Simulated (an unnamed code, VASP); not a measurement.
## One calculation of TiSe, two programs

```
Se Ti
1.0
     4.26031    0.00000    0.00000
     0.00000    4.26031    0.00000
     0.00000    0.00000    6.10179
Se Ti
2 2
Direct
  0.00000 0.50000 0.76056
  0.50000 0.00000 0.23944
  0.00000 0.00000 0.00000
  0.50000 0.50000 0.00000
```

Change from the starting cell: volume scaled by 1.06.

Alike in both runs: task single point; functional PBEsol; k mesh 7 × 7 × 5; occupations fermi-dirac, width 0.05 eV; no spin polarisation.

|  | VASP | unnamed code |
| --- | --- | --- |
| version | VASP 6.6.1 | unnamed code |
| potentials or method | VASP PAW PBE potentials, release 64 (Se, Ti_sv) | unnamed-code PAW |
| plane-wave cutoff (eV) | 520 | 420 |
| valence electrons in the cell | 36 | 56 |

|  | VASP | unnamed code | unnamed code less VASP |
| --- | --- | --- | --- |
| gap on the k mesh at the Fermi level (eV) | none | none | - |
| pressure (GPa) | -5.9 | -6.0 | -0.11 |
| largest component of the traceless stress (GPa) | 1.34 | 1.37 | +0.024 |
| rms of the force components (eV/Å) | 0.370 | 0.380 | +0.0096 |

Atom by atom the forces differ by 0.010 eV/Å (rms over components). A gap of «none» marks a metal or a gap that the smearing closes. The two sets of potentials don't hold the same shells in valence.

Caveats: this functional lacks dispersion, which binds the layers, so the pressure and a relaxed spacing across them are unreliable; the PAW data sets were made with another functional, which shifts forces and pressure a little (VASP); the PAW data sets come from PBE, with cores solved anew for the run's functional, which leaves a small shift of forces and pressure (unnamed code).

Run times:

- unnamed code: 6.2 s of wall time on 1 thread of an Intel Xeon at 2.3 GHz, started by `dft run input.yaml --threads 1 --pin off --max-ram 3584MiB --backend cpu --events-out ev --progress --plain --runs-dir out`.

Each run was timed once on a host shared with other jobs, which can slow it. A time includes anything else that the run computed. The unnamed code was a development build. These times show the scale of the cost.
